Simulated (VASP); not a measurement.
Both runs use the modified Becke-Johnson potential (mBJ) with VASP's PBE PAW potentials (set 64). This is a potential without an energy functional, so the energies in the logs only show how the loop behaves.

The input files of a VASP run:

### KPOINTS
```
Automatic mesh
0
Gamma
6 6 6
0 0 0
```

KPOINTS_OPT:
```
k-points along high-symmetry lines
15
Line-mode
Reciprocal
  0.000000   0.000000   0.000000 ! GAMMA
  0.500000   0.500000   0.000000 ! S

  0.000000   0.000000   0.000000 ! GAMMA
  0.000000   0.000000   0.500000 ! Z

  0.000000   0.000000   0.000000 ! GAMMA
  0.500000   0.000000   0.000000 ! X

  0.000000   0.000000   0.000000 ! GAMMA
  0.000000   0.500000   0.000000 ! Y

  0.000000   0.000000   0.000000 ! GAMMA
  0.500000   0.000000   0.500000 ! U

  0.000000   0.000000   0.000000 ! GAMMA
  0.000000   0.500000   0.500000 ! T

  0.500000   0.500000   0.000000 ! S
  0.500000   0.500000   0.500000 ! R

  0.000000   0.000000   0.500000 ! Z
  0.500000   0.500000   0.500000 ! R
```

INCAR:
```
ALGO  =  Normal
EDIFF  =  1E-6
ENCUT  =  520
ISIF  =  0
ISMEAR  =  0
LASPH  =  .True.
LCHARG  =  .False.
LMAXMIX  =  4
LMIXTAU  =  .True.
LORBIT  =  11
LREAL  =  .False.
LWAVE  =  .False.
METAGGA  =  MBJ
NELM  =  200
PREC  =  Accurate
SIGMA  =  0.05
SYSTEM  =  BaTiO3
```

POSCAR:
```
BaTiO3
4.0477410
  0.9999998808   0.0000000000   0.0000000000
  0.0000000000   1.0000698932   0.0000000000
  0.0000000000   0.0000000000   0.9807911691
Ba Ti O
1 1 3
Cartesian
  0.0000000000   0.0000000000   0.0015727521
  0.4999999404   0.5000349466   0.5038288068
  0.4999999404   0.5000349466   0.9630882950
  0.0000000000   0.5000349466   0.4802254945
  0.4999999404   0.0000000000   0.4800923640
```

POTCAR, in this order: Ba_sv Ti_sv O (PBE.64 set). Program: vasp_std. Read from the step before: WAVECAR.

OSZICAR:
```
...
DAV: 159     0.476957933627E+03   -0.17577E+01   -0.19900E+01  3120   0.622E+01    0.525E+00
DAV: 160     0.477406621593E+03    0.44869E+00   -0.57590E+00  3208   0.308E+01    0.507E+00
DAV: 161     0.477702061463E+03    0.29544E+00   -0.18172E+00  3120   0.146E+01    0.500E+00
DAV: 162     0.478820492627E+03    0.11184E+01   -0.17262E+01  3296   0.108E+02    0.439E+00
DAV: 163     0.472057686083E+03   -0.67628E+01   -0.66878E+01  3216   0.281E+02    0.573E+00
DAV: 164     0.854090843040E+02   -0.38665E+03   -0.36846E+03  5048   0.396E+02    0.267E+01
DAV: 165     0.497316891558E+03    0.41191E+03   -0.21009E+03  3864   0.275E+02    0.120E+01
DAV: 166     0.481001537216E+03   -0.16315E+02   -0.15449E+02  3520   0.748E+01    0.511E+00
DAV: 167    -0.140130819737E+04   -0.18823E+04   -0.18488E+04  5048   0.136E+03    0.443E+01
DAV: 168     0.321583793027E+03    0.17229E+04   -0.97195E+03  3784   0.968E+02    0.232E+01
DAV: 169     0.435859185904E+03    0.11428E+03   -0.12280E+03  4096   0.215E+02    0.135E+01
DAV: 170     0.488346439328E+03    0.52487E+02   -0.84072E+02  4152   0.173E+02    0.530E+00
DAV: 171     0.458838670180E+03   -0.29508E+02   -0.23248E+02  3568   0.145E+02    0.704E+00
DAV: 172     0.480245949638E+03    0.21407E+02   -0.21663E+02  3832   0.924E+01    0.416E+00
DAV: 173     0.480022111707E+03   -0.22384E+00   -0.31346E+01  3528   0.426E+01    0.437E+00
DAV: 174     0.176477890521E+03   -0.30354E+03   -0.29808E+03  4568   0.395E+02    0.237E+01
DAV: 175     0.486023228647E+03    0.30955E+03   -0.18188E+03  4360   0.265E+02    0.763E+00
DAV: 176     0.480783844459E+03   -0.52394E+01   -0.20074E+02  3488   0.954E+01    0.449E+00
DAV: 177     0.479067221537E+03   -0.17166E+01   -0.17618E+01  3512   0.302E+01    0.422E+00
DAV: 178     0.479068684558E+03    0.14630E-02   -0.79495E+00  3344   0.376E+01    0.421E+00
DAV: 179     0.479143002697E+03    0.74318E-01   -0.12136E+00  3376   0.117E+01    0.406E+00
DAV: 180     0.478891499483E+03   -0.25150E+00   -0.12579E+00  3240   0.119E+01    0.413E+00
DAV: 181     0.479072377216E+03    0.18088E+00   -0.72404E-01  3264   0.989E+00    0.403E+00
DAV: 182     0.476920571583E+03   -0.21518E+01   -0.17088E+01  3072   0.361E+01    0.468E+00
DAV: 183    -0.131705124562E+03   -0.60863E+03   -0.70461E+03  4296   0.775E+02    0.308E+01
DAV: 184     0.500632220786E+03    0.63234E+03   -0.24222E+03  4272   0.715E+02    0.111E+01
DAV: 185     0.475347778873E+03   -0.25284E+02   -0.27988E+02  3440   0.114E+02    0.474E+00
DAV: 186     0.468309976996E+03   -0.70378E+01   -0.43979E+01  4088   0.350E+01    0.559E+00
DAV: 187     0.475405420059E+03    0.70954E+01   -0.29604E+01  3528   0.350E+01    0.442E+00
DAV: 188     0.477324368059E+03    0.19189E+01   -0.39873E+01  3408   0.620E+01    0.446E+00
DAV: 189     0.468139664499E+03   -0.91847E+01   -0.15366E+02  3392   0.102E+02    0.590E+00
DAV: 190     0.456640263401E+03   -0.11499E+02   -0.43897E+02  4088   0.149E+02    0.824E+00
DAV: 191     0.479662831569E+03    0.23023E+02   -0.32577E+02  3432   0.103E+02    0.402E+00
DAV: 192     0.385296273578E+03   -0.94367E+02   -0.80022E+02  5632   0.153E+02    0.234E+01
DAV: 193     0.459696979705E+03    0.74401E+02   -0.73465E+02  3368   0.190E+02    0.823E+00
DAV: 194     0.484180449812E+03    0.24483E+02   -0.31350E+02  3360   0.109E+02    0.393E+00
DAV: 195     0.479366078580E+03   -0.48144E+01   -0.49372E+01  3448   0.346E+01    0.398E+00
DAV: 196     0.477658187609E+03   -0.17079E+01   -0.10720E+01  3432   0.302E+01    0.437E+00
DAV: 197     0.445784481483E+03   -0.31874E+02   -0.35544E+02  4680   0.157E+02    0.106E+01
DAV: 198     0.484563385455E+03    0.38779E+02   -0.50158E+02  3312   0.287E+02    0.393E+00
DAV: 199     0.480391689491E+03   -0.41717E+01   -0.54353E+01  3544   0.457E+01    0.390E+00
DAV: 200     0.461276409160E+03   -0.19115E+02   -0.26721E+02  3824   0.147E+02
   1 F= 0.46127641E+03 E0= 0.46127641E+03  d E =-.998484E-12
       N       E                     dE             ncg
       N       E                     dE             ncg
```

Question: The electronic loop did not converge. What happens with NELM = 300, IMIX = 1, AMIX = 0.1?

Answer: The run still didn't converge and crashed after 119 steps, when a diagonalisation failed (EDDAV: Call to ZHEGV failed).
**OSZICAR**
```
...
DAV:  80    -0.605047788906E+03   -0.10607E+04   -0.98469E+03  4648   0.122E+03    0.865E+01
DAV:  81     0.433044784746E+03    0.10381E+04   -0.55977E+03  3552   0.511E+02    0.321E+01
DAV:  82    -0.816741502236E+03   -0.12498E+04   -0.13405E+04  5688   0.446E+02    0.780E+01
DAV:  83     0.367648568739E+03    0.11844E+04   -0.66497E+03  4680   0.453E+02    0.714E+01
DAV:  84     0.398887498743E+03    0.31239E+02   -0.47375E+03  5392   0.200E+02    0.991E+01
DAV:  85    -0.220179125527E+05   -0.22417E+05   -0.21634E+05  4464   0.798E+03    0.641E+01
DAV:  86     0.334468743662E+03    0.22352E+05   -0.11026E+04  4168   0.583E+02    0.983E+01
DAV:  87     0.363144868199E+03    0.28676E+02   -0.48129E+03  5656   0.239E+02    0.148E+02
DAV:  88     0.126864091621E+03   -0.23628E+03   -0.53968E+03  5464   0.602E+02    0.527E+01
DAV:  89     0.271207462869E+03    0.14434E+03   -0.37037E+03  3816   0.629E+02    0.404E+01
DAV:  90     0.458709672380E+03    0.18750E+03   -0.19810E+03  3968   0.256E+02    0.468E+01
DAV:  91     0.395549714331E+03   -0.63160E+02   -0.80573E+02  5088   0.149E+02    0.434E+01
DAV:  92     0.453487439359E+03    0.57938E+02   -0.20846E+03  4328   0.328E+02    0.337E+01
DAV:  93     0.373881711446E+03   -0.79606E+02   -0.96511E+02  5520   0.260E+02    0.398E+01
DAV:  94     0.355035842004E+03   -0.18846E+02   -0.19349E+03  4768   0.397E+02    0.324E+01
DAV:  95     0.472312459243E+03    0.11728E+03   -0.18868E+03  3368   0.262E+02    0.382E+01
DAV:  96     0.475989769368E+03    0.36773E+01   -0.59729E+02  3584   0.250E+02    0.241E+01
DAV:  97     0.478341100003E+03    0.23513E+01   -0.33299E+02  3704   0.139E+02    0.309E+01
DAV:  98     0.428403669196E+03   -0.49937E+02   -0.88770E+02  4944   0.272E+02    0.382E+01
DAV:  99     0.473098374367E+03    0.44695E+02   -0.15572E+03  3480   0.284E+02    0.285E+01
DAV: 100    -0.122257671354E+03   -0.59536E+03   -0.72392E+03  4952   0.974E+02    0.527E+01
DAV: 101     0.413249572757E+03    0.53551E+03   -0.26025E+03  4248   0.354E+02    0.287E+01
DAV: 102     0.478823182428E+03    0.65574E+02   -0.13667E+03  3584   0.297E+02    0.249E+01
DAV: 103     0.288699299201E+03   -0.19012E+03   -0.30882E+03  4632   0.684E+02    0.712E+01
DAV: 104     0.472237855848E+03    0.18354E+03   -0.24288E+03  3840   0.362E+02    0.311E+01
DAV: 105     0.463854435298E+03   -0.83834E+01   -0.84324E+02  4272   0.216E+02    0.218E+01
DAV: 106     0.492662451635E+03    0.28808E+02   -0.61819E+02  3864   0.184E+02    0.213E+01
DAV: 107     0.471092535873E+03   -0.21570E+02   -0.40170E+02  3840   0.189E+02    0.178E+01
DAV: 108     0.470814221628E+03   -0.27831E+00   -0.63300E+02  3920   0.291E+02    0.589E+01
DAV: 109     0.457219499379E+03   -0.13595E+02   -0.73454E+02  3248   0.253E+02    0.253E+01
DAV: 110     0.504793848024E+03    0.47574E+02   -0.59684E+02  3208   0.188E+02    0.220E+01
DAV: 111     0.501651785352E+03   -0.31421E+01   -0.15618E+02  3608   0.104E+02    0.161E+01
DAV: 112     0.479130309822E+03   -0.22521E+02   -0.43981E+02  4992   0.225E+02    0.360E+01
DAV: 113     0.435938898414E+03   -0.43191E+02   -0.12297E+03  3384   0.387E+02    0.141E+01
DAV: 114     0.498375188667E+03    0.62436E+02   -0.63317E+02  3440   0.198E+02    0.192E+01
DAV: 115     0.419378073163E+03   -0.78997E+02   -0.78768E+02  4400   0.239E+02    0.162E+01
DAV: 116     0.502430022689E+03    0.83052E+02   -0.11671E+03  3392   0.210E+02    0.256E+01
DAV: 117    -0.140460833614E+05   -0.14549E+05   -0.14592E+05  5272   0.902E+02    0.494E+01
DAV: 118     0.423964052815E+03    0.14470E+05   -0.42519E+03  4368   0.362E+02    0.703E+01
DAV: 119     0.377813209500E+03   -0.46151E+02   -0.47054E+03  6008   0.141E+02    0.911E+01
```

The compound is BaTiO3 in a strained-film cell: the tetragonal perovskite stretched by 2% along a and b, which leaves c shorter than a. The cell is also very slightly orthorhombic, which equal strain along a and b doesn't cause.
